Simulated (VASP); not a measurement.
Consider the following.

```xyz
65
Lattice="11.5674 0.0000 0.0000 0.0000 11.5674 0.0000 0.0000 0.0000 11.5674" Properties=species:S:1:pos:R:3 pbc="T T T"
Ge     5.7837     0.0000     0.0000
Ge     7.2296     1.4459     1.4459
Ge     8.6755     2.8918     0.0000
Ge    10.1215     4.3378     1.4459
Ge     8.6755     0.0000     2.8918
Ge    10.1215     1.4459     4.3378
Ge     0.0000     0.0000     0.0000
Ge     1.4459     1.4459     1.4459
Ge     2.8918     2.8918     0.0000
Ge     4.3263     4.3210     1.4473
Ge     5.7837     5.7837     0.0000
Ge     7.2296     7.2296     1.4459
Ge     8.6755     8.6755     0.0000
Ge    10.1215    10.1215     1.4459
Ge     2.8918     0.0000     2.8918
Ge     4.2944     1.3981     4.3022
Ge     5.7589     2.8478     2.9355
Ge     7.2344     4.3855     4.3784
Ge     8.6755     5.7837     2.8918
Ge    10.1215     7.2296     4.3378
Ge     5.7837     0.0000     5.7837
Ge     7.2296     1.4459     7.2296
Ge     8.6755     2.8918     5.7837
Ge    10.1215     4.3378     7.2296
Ge     8.6755     0.0000     8.6755
Ge    10.1215     1.4459    10.1215
Ge     0.0000     5.7837     0.0000
Ge     1.4459     7.2296     1.4459
Ge     2.8918     8.6755     0.0000
Ge     4.3378    10.1215     1.4459
Ge     0.0000     2.8918     2.8918
Ge     1.4580     4.3138     4.3556
Ge     2.8601     5.8066     2.9039
Ge     4.3486     7.2491     4.3419
Ge     5.7837     8.6755     2.8918
Ge     7.2296    10.1215     4.3378
Ge     0.0000     0.0000     5.7837
Ge     1.4459     1.4459     7.2296
Ge     2.9324     2.8837     5.7890
Ge     4.3502     4.3857     7.2465
Ge     5.7783     5.7555     5.8231
Ge     7.2296     7.2296     7.2296
Ge     8.6755     8.6755     5.7837
Ge    10.1215    10.1215     7.2296
Ge     2.8918     0.0000     8.6755
Ge     4.3378     1.4459    10.1215
Ge     5.7837     2.8918     8.6755
Ge     7.2296     4.3378    10.1215
Ge     8.6755     5.7837     8.6755
Ge    10.1215     7.2296    10.1215
Ge     0.0000     8.6755     2.8918
Ge     1.4459    10.1215     4.3378
Ge     0.0000     5.7837     5.7837
Ge     1.4459     7.2296     7.2296
Ge     2.8918     8.6755     5.7837
Ge     4.3378    10.1215     7.2296
Ge     0.0000     2.8918     8.6755
Ge     1.4459     4.3378    10.1215
Ge     2.8918     5.7837     8.6755
Ge     4.3378     7.2296    10.1215
Ge     5.7837     8.6755     8.6755
Ge     7.2296    10.1215    10.1215
Ge     0.0000     8.6755     8.6755
Ge     1.4459    10.1215    10.1215
Cu     4.3503     4.3661     4.3422
```
Cell charge -2.

The numbers are results of PBE GGA, VASP's PBE PAW potentials (set 64) (plane waves; VASP 6.6.1), not measurements. Run with PREC = Normal, LREAL = Auto, ISYM = 0, NELECT = 269.0, EDIFF = 1E-5, 400 eV cut-off, 1×1×1 Γ-centred mesh, Gaussian smearing of 0.050 eV, potentials Ge Cu. Starting moments (MAGMOM): 65*0.0154. The cell's moment is fixed (NUPDOWN = 1).

The cell is charged, with a uniform compensating background. The supercell is sampled at Γ alone, which is coarse: total energies, pressure and levels can be off, energies of defects by several tenths of an eV.

Question: The ions are relaxed. Which structure does the run end with?

Answer: 
```xyz
65
Lattice="11.5674 0.0000 0.0000 0.0000 11.5674 0.0000 0.0000 0.0000 11.5674" Properties=species:S:1:pos:R:3 pbc="T T T"
Ge     5.7624    11.5309     0.0029
Ge     7.2699     1.4180     1.4119
Ge     8.6795     2.8748     0.0002
Ge    10.1245     4.3416     1.4306
Ge     8.6801    11.5322     2.9177
Ge    10.1309     1.4472     4.3300
Ge    11.5601    11.5565     0.0070
Ge     1.4555     1.4514     1.4257
Ge     2.8727     2.8763     0.0091
Ge     4.3406     4.3424     1.4412
Ge     5.7816     5.7783     0.0232
Ge     7.2503     7.2495     1.4255
Ge     8.6685     8.6732     0.0048
Ge    10.1295    10.1343     1.4362
Ge     2.8713    11.5568     2.8983
Ge     4.3422     1.4444     4.3381
Ge     5.7876     2.8247     2.8886
Ge     7.2325     4.3458     4.3371
Ge     8.6526     5.7800     2.8950
Ge    10.1251     7.2430     4.3346
Ge     5.7827    11.5539     5.8087
Ge     7.2508     1.4517     7.2227
Ge     8.6645     2.8779     5.8031
Ge    10.1294     4.3507     7.2363
Ge     8.6696    11.5576     8.6855
Ge    10.1348     1.4567    10.1119
Ge    11.5279     5.7663    11.5665
Ge     1.4144     7.2755     1.4054
Ge     2.8768     8.6791    11.5614
Ge     4.3421    10.1203     1.4309
Ge    11.5615     2.8684     2.8936
Ge     1.4476     4.3479     4.3288
Ge     2.8243     5.7972     2.8793
Ge     4.3429     7.2375     4.3344
Ge     5.7836     8.6513     2.8953
Ge     7.2484    10.1212     4.3355
Ge    11.5456    11.5470     5.7947
Ge     1.4410     1.4430     7.2382
Ge     2.8716     2.8756     5.7997
Ge     4.3463     4.3422     7.2262
Ge     5.7966     5.7991     5.8566
Ge     7.2766     7.2772     7.2651
Ge     8.6858     8.6791     5.7978
Ge    10.1376    10.1361     7.2184
Ge     2.8866    11.5483     8.6992
Ge     4.3503     1.4450    10.1164
Ge     5.7833     2.8678     8.6829
Ge     7.2470     4.3398    10.1213
Ge     8.6795     5.7639     8.7165
Ge    10.1317     7.2460    10.1124
Ge    11.5267     8.6794     2.9144
Ge     1.4408    10.1289     4.3283
Ge    11.5603     5.7801     5.8076
Ge     1.4543     7.2496     7.2236
Ge     2.8739     8.6659     5.8025
Ge     4.3483    10.1286     7.2364
Ge    11.5430     2.8817     8.7003
Ge     1.4389     4.3513    10.1141
Ge     2.8704     5.7774     8.6817
Ge     4.3414     7.2429    10.1210
Ge     5.7616     8.6771     8.7166
Ge     7.2393    10.1344    10.1128
Ge    11.5606     8.6703     8.6844
Ge     1.4602    10.1373    10.1071
Cu     4.4223     4.4317     4.2572
```
Cell charge -2. The cell ends with 1.00 μB, on the first 30 sites 0.01 0.00 0.00 0.01 0.01 0.01 0.01 0.00 0.01 0.01 0.01 0.00 0.01 0.01 0.01 0.01 0.01 0.01 0.01 0.01 0.01 0.00 0.01 0.01 0.01 0.01 0.01 0.00 0.00 0.01 μB.

Question: How much energy does the relaxation gain?

Answer: The energy (σ→0) changes by -3.9 meV/atom, in 21 ionic steps.

The cell is a supercell with a defect, built from Ge (diamond): Cu_i, charge -2. Interstitial Cu is a donor in Ge, so the added electrons sit in the host's conduction states, as the thinly spread moment suggests, and not in a level bound to the defect. The result describes this charged cell, not a stable charge state of Cu_i.
